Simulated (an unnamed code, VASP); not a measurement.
## Cross-check of GaSi2P between VASP and the unnamed code

Wanted: the spread between two codes on one cell, functional and k mesh. The cell is generated by rule, not measured, and may not be a known phase. The cell is taken from a series of runs on this material, whose earlier steps may have relaxed, scaled, displaced or heated it; both programs get it as it stands.

Program: the unnamed code. Level of theory: plane waves, with VASP 6.6.1 beside it; PBEsol. Results are calculated unless marked as measured.

The structure was built from a prototype and need not be the compound's stable phase.

### Step 1. The structure

Symmetry: Pmn2_1, No. 31, orthorhombic system. The conventional cell has a = 3.842 Å, b = 7.684 Å, c = 5.438 Å, α = 90.00°, β = 90.00°, γ = 90.00°. Nearest to Ga lie 3 P at 2.37 Å and 1 Si at 2.41 Å. Nearest to P lie 1 Si at 2.27 Å and 3 Ga at 2.37 Å. Nearest to Si lie 1 P at 2.27 Å and 3 Si at 2.35 Å. Nearest to Si lie 3 Si at 2.35 Å and 1 Ga at 2.41 Å. It derives from GaP. Farther neighbours are not listed.

Structure file:

```cif
data_structure
_symmetry_space_group_name_H-M 'Pmn2_1'
_symmetry_Int_Tables_number 31
_cell_length_a 3.8422
_cell_length_b 7.6838
_cell_length_c 5.4375
_cell_angle_alpha 90.000
_cell_angle_beta 90.000
_cell_angle_gamma 90.000
_cell_volume 160.53
loop_
_atom_site_label
_atom_site_type_symbol
_atom_site_symmetry_multiplicity
_atom_site_Wyckoff_symbol
_atom_site_fract_x
_atom_site_fract_y
_atom_site_fract_z
_atom_site_occupancy
Ga1 Ga 2 a 0.00000 0.63097 0.01055 1
P1 P 2 a 0.50000 0.62423 0.26586 1
Si1 Si 2 a 0.00000 0.12535 0.98756 1
Si2 Si 2 a 0.50000 0.12302 0.23603 1
```

### Step 2. VASP: G0W0 gap, PBEsol

Quasiparticle shifts depend on high empty states and on the cores, so they are the hardest test of two PAW sets.

Lines of VASP's logs that name or quote its potential files are left out.

The run reads the wave functions of an earlier VASP run, which isn't shown here.

The input, INCAR:

```
SYSTEM = GaSi2P
PREC = Accurate
ENCUT = 430
ISMEAR = 0
SIGMA = 0.01
LREAL = .FALSE.
GGA = PS
NBANDS = 736
ALGO = EVGW0
NELMGW = 1
ENCUTGW = 156
NOMEGA = 64
PRECFOCK = Fast
NBANDSGW = 48
LWAVE = .FALSE.
LCHARG = .FALSE.
```

The input, POSCAR:

```
GaSi2P
1.0
    3.8421553024      0.0000000000      0.0000000000
    0.0000000000      5.4375168448     -0.0000027834
    0.0000000000     -0.0000039364      7.6837588716
Ga P Si
2 2 4
Direct
    0.0000000000      0.0105503467      0.1195680423
    0.5000000000      0.5105504621      0.3815065334
    0.5000000000      0.2658580190      0.1263065394
    0.0000000000      0.7658579839      0.3747682615
    0.0000000000      0.9875647893      0.6251884810
    0.5000000000      0.2360271271      0.6275191079
    0.5000000000      0.4875643784      0.8758866051
    0.0000000000      0.7360268935      0.8735551440
```

The input, KPOINTS:

```
Automatic mesh
0
Gamma
6 4 4
0 0 0
```

Potentials, in the order of the species: Ga_d_GW, P_GW and Si_GW (PBE family, release 64).

Started as:

```sh
> mpirun -np 16 vasp_std
```

The program printed:

```text
[banner, memory and clock lines left out]
running   16 mpi-ranks, on    1 nodes
 distrk:  each k-point on   16 cores,    1 groups
 distr:  one band on    1 cores,   16 groups

 POSCAR found type information on POSCAR GaP Si
 POSCAR found :  3 types and       8 ions
|                                                                             |
|           W    W    AA    RRRRR   N    N  II  N    N   GGGG   !!!           |
|           W    W   A  A   R    R  NN   N  II  NN   N  G    G  !!!           |
|           W    W  A    A  R    R  N N  N  II  N N  N  G       !!!           |
|           W WW W  AAAAAA  RRRRR   N  N N  II  N  N N  G  GGG   !            |
|           WW  WW  A    A  R   R   N   NN  II  N   NN  G    G                |
|           W    W  A    A  R    R  N    N  II  N    N   GGGG   !!!           |
|                                                                             |
|     For optimal performance we recommend to set                             |
|       NCORE = 2 up to number-of-cores-per-socket                            |
|     NCORE specifies how many cores store one orbital (NPAR=cpu/NCORE).      |
|     This setting can greatly improve the performance of VASP for DFT.       |
|     The default, NCORE=1 might be grossly inefficient on modern             |
|     multi-core architectures or massively parallel machines. Do your        |
|     Unfortunately you need to use the default for GW and RPA                |
|     calculations (for HF NCORE is supported but not extensively tested      |
|     yet).                                                                   |
|                                                                             |

|                                                                             |
|               ----> ADVICE to this user running VASP <----                  |
|                                                                             |
|     You enforced a specific xc type in the INCAR file but a different       |
|     [... a line on the potential file left out ...]
|     I HOPE YOU KNOW WHAT YOU ARE DOING!                                     |
|                                                                             |

|                                                                             |
|           W    W    AA    RRRRR   N    N  II  N    N   GGGG   !!!           |
|           W    W   A  A   R    R  NN   N  II  NN   N  G    G  !!!           |
|           W    W  A    A  R    R  N N  N  II  N N  N  G       !!!           |
|           W WW W  AAAAAA  RRRRR   N  N N  II  N  N N  G  GGG   !            |
|           WW  WW  A    A  R   R   N   NN  II  N   NN  G    G                |
|           W    W  A    A  R    R  N    N  II  N    N   GGGG   !!!           |
|                                                                             |
|     The default for ENCUTGWSOFT is different in this version of VASP.       |
|     please manually set ENCUTGWSOFT =156 in the INCAR file.                 |
|                                                                             |

 LDA part: xc-table for (Slater+PW92), standard interpolation
 found WAVECAR, reading the header
 POSCAR, INCAR and KPOINTS ok, starting setup
 FFT: planning ... GRIDC
 FFT: planning ... GRID_SOFT
 FFT: planning ... GRID
 reading WAVECAR
 the WAVECAR file was read successfully
 initial charge from wavefunction

 The Fermi energy was updated, please check that it is located mid-gap
 values below the HOMO (VB) or above the LUMO (CB) will cause erroneous energies
 E-fermi :   5.4055

 calculate exact exchange contribution
 the WAVEDER file was read successfully
energies w=
    0.000    0.000    0.359    0.000    0.717    0.000    1.074    0.000
    1.428    0.000    1.779    0.000    2.126    0.000    2.469    0.000
    2.808    0.000    3.143    0.000    3.472    0.000    3.798    0.000
    4.118    0.000    4.435    0.000    4.747    0.000    5.056    0.000
    5.361    0.000    5.664    0.000    5.965    0.000    6.264    0.000
    6.562    0.000    6.859    0.000    7.157    0.000    7.456    0.000
    7.757    0.000    8.060    0.000    8.366    0.000    8.677    0.000
    8.994    0.000    9.316    0.000    9.647    0.000    9.986    0.000
   10.335    0.000   10.696    0.000   11.070    0.000   11.460    0.000
   11.867    0.000   12.295    0.000   12.745    0.000   13.222    0.000
   13.729    0.000   14.270    0.000   14.850    0.000   15.477    0.000
   16.156    0.000   16.899    0.000   17.714    0.000   18.615    0.000
   19.620    0.000   20.748    0.000   22.027    0.000   23.491    0.000
   25.184    0.000   27.169    0.000   29.527    0.000   32.377    0.000
   35.891    0.000   40.329    0.000   46.109    0.000   53.935    0.000
   65.115    0.000   82.356    0.000  112.346    0.000  177.315    0.000
 responsefunction array rank=     752
 LDA part: xc-table for (Slater+PW92), standard interpolation

 allocating   4 responsefunctions rank=   752
 shmem allocating  64 responsefunctions rank=   752
 response function shared by NCSHMEM nodes    1
 Doing            4  frequencies on each core in blocks of           64
[...]
|.........|.........|.........|.........|.........|.........|.........|.........
 performed      58872000 updates of chi_q(r,r)
 total number of BLAS operations     241553.73 Gflops
NQ=   9    0.0000    0.5000    0.0000,
|.........|.........|.........|.........|.........|.........|.........|.........
 performed      64959000 updates of chi_q(r,r)
 total number of BLAS operations     264876.08 Gflops
NQ=  10    0.1667    0.5000    0.0000,
|.........|.........|.........|.........|.........|.........|.........|.........
 performed      72742000 updates of chi_q(r,r)
 total number of BLAS operations     295388.10 Gflops
NQ=  11    0.3333    0.5000    0.0000,
|.........|.........|.........|.........|.........|.........|.........|.........
 performed      80525000 updates of chi_q(r,r)
 total number of BLAS operations     326955.22 Gflops
NQ=  12    0.5000    0.5000    0.0000,
|.........|.........|.........|.........|.........|.........|.........|.........
 performed      86612000 updates of chi_q(r,r)
 total number of BLAS operations     350008.73 Gflops
NQ=  13    0.0000   -0.0000    0.2500,
|.........|.........|.........|.........|.........|.........|.........|.........
 performed      94113000 updates of chi_q(r,r)
 total number of BLAS operations     379581.13 Gflops
NQ=  14    0.1667   -0.0000    0.2500,
|.........|.........|.........|.........|.........|.........|.........|.........
 performed     103875000 updates of chi_q(r,r)
 total number of BLAS operations     419394.35 Gflops
NQ=  15    0.3333   -0.0000    0.2500,
|.........|.........|.........|.........|.........|.........|.........|.........
 performed     113637000 updates of chi_q(r,r)
 total number of BLAS operations     458873.72 Gflops
NQ=  16    0.5000   -0.0000    0.2500,
|.........|.........|.........|.........|.........|.........|.........|.........
 performed     121138000 updates of chi_q(r,r)
 total number of BLAS operations     490155.16 Gflops
NQ=  17    0.0000    0.2500    0.2500,
|.........|.........|.........|.........|.........|.........|.........|.........
 performed     129204000 updates of chi_q(r,r)
 total number of BLAS operations     522319.45 Gflops
NQ=  18    0.1667    0.2500    0.2500,
|.........|.........|.........|.........|.........|.........|.........|.........
 performed     139531000 updates of chi_q(r,r)
 total number of BLAS operations     563850.13 Gflops
NQ=  19    0.3333    0.2500    0.2500,
|.........|.........|.........|.........|.........|.........|.........|.........
 performed     149858000 updates of chi_q(r,r)
 total number of BLAS operations     605968.65 Gflops
NQ=  20    0.5000    0.2500    0.2500,
|.........|.........|.........|.........|.........|.........|.........|.........
 performed     157924000 updates of chi_q(r,r)
 total number of BLAS operations     639235.63 Gflops
NQ=  21    0.0000    0.5000    0.2500,
|.........|.........|.........|.........|.........|.........|.........|.........
 performed     165425000 updates of chi_q(r,r)
 total number of BLAS operations     668304.69 Gflops
NQ=  22    0.1667    0.5000    0.2500,
|.........|.........|.........|.........|.........|.........|.........|.........
 performed     175187000 updates of chi_q(r,r)
 total number of BLAS operations     707230.74 Gflops
NQ=  23    0.3333    0.5000    0.2500,
|.........|.........|.........|.........|.........|.........|.........|.........
 performed     184949000 updates of chi_q(r,r)
 total number of BLAS operations     746377.64 Gflops
NQ=  24    0.5000    0.5000    0.2500,
|.........|.........|.........|.........|.........|.........|.........|.........
 performed     192450000 updates of chi_q(r,r)
 total number of BLAS operations     776457.72 Gflops
NQ=  25    0.0000   -0.0000    0.5000,
|.........|.........|.........|.........|.........|.........|.........|.........
 performed     198537000 updates of chi_q(r,r)
 total number of BLAS operations     801147.66 Gflops
NQ=  26    0.1667   -0.0000    0.5000,
|.........|.........|.........|.........|.........|.........|.........|.........
 performed     206320000 updates of chi_q(r,r)
 total number of BLAS operations     832184.99 Gflops
NQ=  27    0.3333   -0.0000    0.5000,
|.........|.........|.........|.........|.........|.........|.........|.........
 performed     214103000 updates of chi_q(r,r)
 total number of BLAS operations     863929.70 Gflops
NQ=  28    0.5000   -0.0000    0.5000,
|.........|.........|.........|.........|.........|.........|.........|.........
 performed     220190000 updates of chi_q(r,r)
 total number of BLAS operations     889741.77 Gflops
NQ=  29    0.0000    0.2500    0.5000,
|.........|.........|.........|.........|.........|.........|.........|.........
 performed     227125000 updates of chi_q(r,r)
 total number of BLAS operations     916312.24 Gflops
NQ=  30    0.1667    0.2500    0.5000,
|.........|.........|.........|.........|.........|.........|.........|.........
 performed     235756000 updates of chi_q(r,r)
 total number of BLAS operations     950730.45 Gflops
NQ=  31    0.3333    0.2500    0.5000,
|.........|.........|.........|.........|.........|.........|.........|.........
 performed     244387000 updates of chi_q(r,r)
 total number of BLAS operations     986130.58 Gflops
NQ=  32    0.5000    0.2500    0.5000,
|.........|.........|.........|.........|.........|.........|.........|.........
 performed     251322000 updates of chi_q(r,r)
 total number of BLAS operations    1014259.11 Gflops
NQ=  33    0.0000    0.5000    0.5000,
|.........|.........|.........|.........|.........|.........|.........|.........
 performed     257409000 updates of chi_q(r,r)
 total number of BLAS operations    1039788.31 Gflops
NQ=  34    0.1667    0.5000    0.5000,
|.........|.........|.........|.........|.........|.........|.........|.........
 performed     265192000 updates of chi_q(r,r)
 total number of BLAS operations    1071001.74 Gflops
NQ=  35    0.3333    0.5000    0.5000,
|.........|.........|.........|.........|.........|.........|.........|.........
 performed     272975000 updates of chi_q(r,r)
 total number of BLAS operations    1102924.54 Gflops
NQ=  36    0.5000    0.5000    0.5000,
|.........|.........|.........|.........|.........|.........|.........|.........
 performed     279062000 updates of chi_q(r,r)
 total number of BLAS operations    1125978.05 Gflops
 resolving degeneracies of screened two electron integrals

 calculate QP shifts <psi_nk| G(iteration)W_0 |psi_nk>: iteration 1
 entering main loop
```

Hardware: 16 MPI ranks of Intel Xeon 6975P-C (Granite Rapids), shared host.

(Continued in part 2 of 2.)

[Lines on the potential files, build, host, timing and source positions are cut from VASP's logs without a mark.]

[Logs are printed without paths, hosts, clocks, repeated set-up lines and the standing remarks that a program may print on its own settings, such as how far it seeks lower states.]

[Hosts, paths, dates, database ids (printed as entryN), source tags and the programs' standing remarks are cut or masked in the printed files.]

[VASP runs that did not converge can be left out without a line of their own.]
